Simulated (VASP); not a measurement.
# Initial- and final-state core-level shifts of Ga2Au3

Aim: how the core levels of Ga2Au3 differ from atom to atom, with and without the screening of the hole.

Method: PBE; plane waves and PAW (Ga_d, Au), in the first sound run; inputs show where later runs differ, in VASP 6.6.1.

Most raw output is cut from this account.

## (1) The structure

The cell holds 20 atoms: 8 Ga and 12 Au. Its edges and angles: a = 5.883 Å, b = 5.883 Å, c = 23.607 Å, α = 90.0°, β = 90.0°, γ = 60.0°. It derives from Au. Overlayer: added Ga, how one layer, both faces. Regions: layer 1, 4 atoms (4 Ga); layer 2, 4 atoms (4 Au); layer 3, 4 atoms (4 Au); other layers, 8 atoms (4 Au and 4 Ga). Vacuum lies along c.

## (2) Relaxation

The free atoms are relaxed first inside the given cell, which is kept (ISIF = 0), since core levels depend on the positions.

INCAR reads:

```
SYSTEM = Ga2Au3
PREC = Normal
ENCUT = 330
EDIFF = 1E-05
NELM = 100
ISMEAR = 0
SIGMA = 0.1
LREAL = Auto
ALGO = Fast
GGA = PE
NBANDS = 146
LASPH = .TRUE.
LWAVE = .FALSE.
LCHARG = .FALSE.
KPAR = 2
NCORE = 4
IBRION = 2
NSW = 50
ISIF = 0
EDIFFG = -0.05
```

POSCAR reads:

```
Ga2Au3
1.0
    5.8831284195      0.0000000000      0.0000000000
    2.9415642097      5.0949386650      0.0000000000
    0.0000000000      0.0000000000     23.6071084793
Ga Au
8 12
Selective dynamics
Direct
    0.0000000000      0.0000000000      0.7034791450  T T T
    0.5000000000      0.0000000000      0.7034791450  T T T
    0.0000000000      0.5000000000      0.7034791450  T T T
    0.5000000000      0.5000000000      0.7034791450  T T T
    0.8333333330      0.3333333330      0.2965208550  T T T
    0.3333333330      0.3333333330      0.2965208550  T T T
    0.8333333330      0.8333333330      0.2965208550  T T T
    0.3333333330      0.8333333330      0.2965208550  T T T
    0.8333333330      0.3333333330      0.6017395720  T T T
    0.3333333330      0.3333333330      0.6017395720  T T T
    0.8333333330      0.8333333330      0.6017395720  T T T
    0.3333333330      0.8333333330      0.6017395720  T T T
    0.1666666670      0.1666666670      0.5000000000  F F F
    0.6666666670      0.1666666670      0.5000000000  F F F
    0.1666666670      0.6666666670      0.5000000000  F F F
    0.6666666670      0.6666666670      0.5000000000  F F F
    0.0000000000      0.0000000000      0.3982604280  T T T
    0.5000000000      0.0000000000      0.3982604280  T T T
    0.0000000000      0.5000000000      0.3982604280  T T T
    0.5000000000      0.5000000000      0.3982604280  T T T
```

KPOINTS reads:

```
Automatic mesh
0
Gamma
4 4 1
0 0 0
```

Potentials, in the order of the species: Ga_d and Au (PBE family, release 64).

On the command line:

```bash
$ mpirun -np 8 vasp_std
```

Run time: 42 s. Hardware: 8 MPI ranks of Intel Xeon Platinum 8488C (Sapphire Rapids), shared host; peak memory 1.6 GiB.

The run keeps the 12 symmetry operations of its start, so it cannot find a distortion of lower symmetry.

Step by step:

```tsv
step	energy less that of the first step (eV)	largest force (eV/Å)
1	0.0000	0.1050
2	-0.0054	0.0748
3	-0.0105	0.0431
```

The atoms that moved most (Å):

```tsv
atom	dx	dy	dz	length
Au10	0.000	0.000	0.012	0.012
Au12	0.000	0.000	0.012	0.012
Au11	0.000	0.000	0.012	0.012
Au9	0.000	0.000	0.012	0.012
Au18	0.000	0.000	-0.012	0.012
Au17	0.000	0.000	-0.012	0.012
Au19	0.000	0.000	-0.012	0.012
Au20	0.000	0.000	-0.012	0.012
```

The relaxed structure:

```xyz
20
Lattice="5.8831 0.0000 0.0000 2.9416 5.0949 0.0000 0.0000 0.0000 23.6071" Properties=species:S:1:pos:R:3
Ga    0.0000    0.0000   16.5991
Ga    2.9416    0.0000   16.5991
Ga    1.4708    2.5475   16.5991
Ga    4.4123    2.5475   16.5991
Ga    5.8831    1.6983    7.0080
Ga    2.9416    1.6983    7.0080
Ga    7.3539    4.2458    7.0080
Ga    4.4123    4.2458    7.0080
Au    5.8831    1.6983   14.2174
Au    2.9416    1.6983   14.2174
Au    7.3539    4.2458   14.2174
Au    4.4123    4.2458   14.2174
Au    1.4708    0.8492   11.8036
Au    4.4123    0.8492   11.8036
Au    2.9416    3.3966   11.8036
Au    5.8831    3.3966   11.8036
Au    0.0000    0.0000    9.3897
Au    2.9416    0.0000    9.3897
Au    1.4708    2.5475    9.3897
Au    4.4123    2.5475    9.3897
```

Numbers from this step:

| Property | Result |
| --- | --- |
| free energy (TOTEN) | -61.2327 eV |
| energy at zero smearing | -61.2013 eV |
| Fermi energy | 1.787 eV |

The forces on the free atoms are under 0.05 eV/Å.

## (3) Initial state

The cell without a hole gives, with ICORELEVEL = 1, the Kohn-Sham core levels of the initial state.

INCAR reads:

```
SYSTEM = Ga2Au3
PREC = Normal
ENCUT = 330
EDIFF = 1E-05
NELM = 120
ISMEAR = 0
SIGMA = 0.1
LREAL = Auto
ALGO = Fast
GGA = PE
NBANDS = 146
LASPH = .TRUE.
LORBIT = 11
LWAVE = .FALSE.
LCHARG = .FALSE.
KPAR = 2
NCORE = 4
ICORELEVEL = 1
ISIF = 0
LVHAR = .TRUE.
```

POSCAR reads:

```
Ga2Au3
1.0
    5.8831284195      0.0000000000      0.0000000000
    2.9415642097      5.0949386650      0.0000000000
    0.0000000000      0.0000000000     23.6071084793
Ga Au
8 12
Direct
    0.0000000000      0.0000000000      0.7031397256
    0.5000000000      0.0000000000      0.7031397256
    0.0000000000      0.5000000000      0.7031397256
    0.5000000000      0.5000000000      0.7031397256
    0.8333333330      0.3333333330      0.2968602744
    0.3333333330      0.3333333330      0.2968602744
    0.8333333330      0.8333333330      0.2968602744
    0.3333333330      0.8333333330      0.2968602744
    0.8333333330      0.3333333330      0.6022518595
    0.3333333330      0.3333333330      0.6022518595
    0.8333333330      0.8333333330      0.6022518595
    0.3333333330      0.8333333330      0.6022518595
    0.1666666670      0.1666666670      0.5000000000
    0.6666666670      0.1666666670      0.5000000000
    0.1666666670      0.6666666670      0.5000000000
    0.6666666670      0.6666666670      0.5000000000
    0.0000000000      0.0000000000      0.3977481405
    0.5000000000      0.0000000000      0.3977481405
    0.0000000000      0.5000000000      0.3977481405
    0.5000000000      0.5000000000      0.3977481405
```

KPOINTS is that of step 2.

On the command line:

```bash
$ mpirun -np 8 vasp_std
```

It took 25 s on 8 MPI ranks; peak memory 1.5 GiB; 3.1 min of CPU time.

These are scalar-relativistic Kohn-Sham levels of the ground state, with no core hole, so they are not binding energies.

This step gave:

| Property | Result |
| --- | --- |
| Fermi energy | 1.786 eV |

The two shallowest core shells; atoms whose shallowest level rounds to another's at 0.01 eV are left out. Core levels, by row:

```tsv
atom	shell	level below the Fermi level (eV)
Ga1	3s	143.6
Ga1	3p	94.32
Au9	4f	78.75
Au9	5p	57.05
Au13	4f	78.37
Au13	5p	56.69
```

## (4) Core hole, atom Ga4, shell 2p

This step: final-state core hole with the electron kept at the Fermi level, PBE; plane waves and PAW (Ga_d, Ga_d, Au) (VASP 6.6.1).

A core electron of Ga4 (2p) is moved to the Fermi level; this atom comes first in POSCAR as a species of its own.

Changes to INCAR since step 3:

```diff
@@ -12,3 +12,2 @@
 LASPH = .TRUE.
-LORBIT = 11
 LWAVE = .FALSE.
@@ -17,4 +16,7 @@
 NCORE = 4
-ICORELEVEL = 1
+ICORELEVEL = 2
+CLNT = 1
+CLN = 2
+CLL = 1
+CLZ = 1
 ISIF = 0
-LVHAR = .TRUE.
```

Changes to POSCAR since step 3:

```diff
@@ -5,5 +5,6 @@
     0.0000000000      0.0000000000     23.6071084793
-Ga Au
-8 12
+Ga Ga Au
+1 7 12
 Direct
+    0.5000000000      0.5000000000      0.7031397256
     0.0000000000      0.0000000000      0.7031397256
@@ -11,3 +12,2 @@
     0.0000000000      0.5000000000      0.7031397256
-    0.5000000000      0.5000000000      0.7031397256
     0.8333333330      0.3333333330      0.2968602744
```

KPOINTS is that of step 3.

Potentials, in the order of the species: Ga_d, Ga_d and Au (PBE family, release 64).

On the command line:

```bash
$ mpirun -np 8 vasp_std
```

Elapsed: 26 s, on 8 MPI ranks; peak memory 1.6 GiB.

This run has no spin polarisation.

This step gave:

```
free energy (TOTEN)     : -435.0318 eV
energy at zero smearing : -434.9917 eV
Fermi energy            : 1.799 eV
```

This is the reference for holes on Ga.

## (5) Core hole, atom Ga3, shell 2p

The same hole on the next atom.

INCAR is that of step 4.

Changes to POSCAR since step 4:

```diff
@@ -8,6 +8,6 @@
 Direct
-    0.5000000000      0.5000000000      0.7031397256
+    0.0000000000      0.5000000000      0.7031397256
     0.0000000000      0.0000000000      0.7031397256
     0.5000000000      0.0000000000      0.7031397256
-    0.0000000000      0.5000000000      0.7031397256
+    0.5000000000      0.5000000000      0.7031397256
     0.8333333330      0.3333333330      0.2968602744
```

KPOINTS is that of step 4.

On the command line:

```bash
$ mpirun -np 8 vasp_std
```

It took 26 s on 8 MPI ranks; peak memory 1.6 GiB; 3.2 min of CPU time.

Against the hole on Ga4 the energy differs by +0.00 eV.

## (6) Core hole, atom Au9, shell 4f

This step: final-state core hole with the electron kept at the Fermi level, PBE; plane waves and PAW (Au, Ga_d, Au) (VASP 6.6.1).

System of this step: Ga2Au3. The cell holds 20 atoms: 12 Au and 8 Ga. Its edges and angles: a = 5.883 Å, b = 5.883 Å, c = 23.607 Å, α = 90.0°, β = 90.0°, γ = 60.0°. It derives from Au. Overlayer: added Ga, how one layer, both faces. Vacuum lies along c.

A core electron of Au9 (4f) is moved to the Fermi level; this atom comes first in POSCAR as a species of its own.

Changes to INCAR since step 5:

```diff
@@ -18,4 +18,4 @@
 CLNT = 1
-CLN = 2
-CLL = 1
+CLN = 4
+CLL = 3
 CLZ = 1
```

Changes to POSCAR since step 5:

```diff
@@ -5,8 +5,9 @@
     0.0000000000      0.0000000000     23.6071084793
-Ga Ga Au
-1 7 12
+Au Ga Au
+1 8 11
 Direct
-    0.0000000000      0.5000000000      0.7031397256
+    0.8333333330      0.3333333330      0.6022518595
     0.0000000000      0.0000000000      0.7031397256
     0.5000000000      0.0000000000      0.7031397256
+    0.0000000000      0.5000000000      0.7031397256
     0.5000000000      0.5000000000      0.7031397256
@@ -16,3 +17,2 @@
     0.3333333330      0.8333333330      0.2968602744
-    0.8333333330      0.3333333330      0.6022518595
     0.3333333330      0.3333333330      0.6022518595
```

KPOINTS is that of step 5.

The projector-augmented-wave data sets are Au, Ga_d and Au (PBE family, release 64).

On the command line:

```bash
$ mpirun -np 8 vasp_std
```

It took 25 s on 8 MPI ranks; peak memory 1.6 GiB; 3.1 min of CPU time.

This is the reference for holes on Au.

## (7) Core hole, atom Au13, shell 4f

INCAR is that of step 6.

Changes to POSCAR since step 6:

```diff
@@ -8,3 +8,3 @@
 Direct
-    0.8333333330      0.3333333330      0.6022518595
+    0.1666666670      0.1666666670      0.5000000000
     0.0000000000      0.0000000000      0.7031397256
@@ -17,2 +17,3 @@
     0.3333333330      0.8333333330      0.2968602744
+    0.8333333330      0.3333333330      0.6022518595
     0.3333333330      0.3333333330      0.6022518595
@@ -20,3 +21,2 @@
     0.3333333330      0.8333333330      0.6022518595
-    0.1666666670      0.1666666670      0.5000000000
     0.6666666670      0.1666666670      0.5000000000
```

KPOINTS is that of step 6.

On the command line:

```bash
$ mpirun -np 8 vasp_std
```

It took 24 s on 8 MPI ranks; peak memory 1.6 GiB.

Against the hole on Au9 the energy differs by -0.30 eV.

## (8) Summary

This step: core-level shifts, PBE; plane waves and PAW (VASP 6.6.1).

This step runs nothing: it gathers the runs above.

A positive shift is a higher binding energy. Cost is wall time times ranks on a shared host. Core-level shifts:

```tsv
atom	region	shell	Kohn-Sham level below the Fermi level (eV)	initial-state shift (eV)	final-state shift (eV)	shifts are from	cost (core minutes)
Ga4	layer 1	2p	1094	0	0	Ga4	3.47
Ga3	layer 1	2p	1094	0	-3.09e-6	Ga4	3.47
Au9	layer 2	4f	78.75	0	0	Au9	3.33
Au13	layer 3	4f	78.37	-0.3869	-0.3024	Au9	3.2
```

## (9) Summary of results

```
Au13 4f (layer 3), from Au9 : initial state -0.39 eV, final state -0.30 eV
```

In words: Against Au9, Au13 is shifted by -0.39 eV in the initial state and by -0.30 eV with the hole (energies extrapolated to zero smearing). Ga3 has the level of the reference atom in both states, as equivalent sites do. Only these atoms were given a hole, so other sites aren't ranked. The difference of the two pictures holds the screening of the hole, but also the cell's limits: holes repeat 5.9 Å apart, and the electron from the core stays in the cell, where it moves the Fermi energy by -0.03 to +0.01 eV, less than the shifts themselves. Cell size, mesh and smearing weren't varied between the hole runs, and no dipole correction was applied to the slab. The other core electrons are frozen, spin-orbit splitting and multiplets are absent, and only shifts between atoms of one element are meaningful. Not tabulated here, as repeats of values shown or as unfit to read for their mesh, reference level or band range: core levels (core hole).

[Lines on the potential files, build, host, timing and source positions are cut from VASP's logs without a mark.]

[Logs are printed without paths, hosts, clocks, repeated set-up lines and the standing remarks that a program may print on its own settings, such as how far it seeks lower states.]

[Hosts, paths, dates, database ids (printed as entryN), source tags and the programs' standing remarks are cut or masked in the printed files.]
